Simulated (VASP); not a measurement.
HgS (zinc blende):

```
CELL_PARAMETERS angstrom
      0.00000     2.92500     2.92500
      2.92500     0.00000     2.92500
      2.92500     2.92500     0.00000
ATOMIC_POSITIONS crystal
  Hg 0.00000 0.00000 0.00000
  S  0.25000 0.25000 0.25000
```

The lowest empty band near Γ, direction [111], from mBJ (TB09) with spin-orbit coupling in VASP (PAW); its two spin partners are averaged. The gap over the points computed is 0.56 eV, and the next band on that side lies 5.33 eV away at the edge.

Run with 400 eV cut-off, 9×9×9 Γ-centred mesh, Gaussian smearing of 0.050 eV, potentials Hg S.

```
distance from the edge in k (1/Å)  distance in energy (meV)
---------------------------------  ------------------------
0.012                                                   6.7
0.018                                                  14.3
0.025                                                  26.7
0.035                                                  50.1
0.050                                                  95.1
0.070                                                 167.7
```

### Question
Fit E(1 + αE) = ħ²k²/2m* (ħ²/2m0 = 3.810 eV Å²) and predict the row at 0.095 1/Å.

### Answer
Least squares on the energies gives the electron mass m* = 0.085 m0 and α = 1.83 per eV, and so 270.1 meV. The run gave 270.2 meV, +0.1 meV from the fit. So light an electron mass at Γ scales with the gap, and carries this level's error in it.

Left out are points under 3 meV from the edge, since the levels carry 0.1 meV, and points farther than half the way to the next band.

The compound is HgS in the zinc blende structure, metacinnabar; cinnabar is the stable form. The cell was not relaxed at this level.
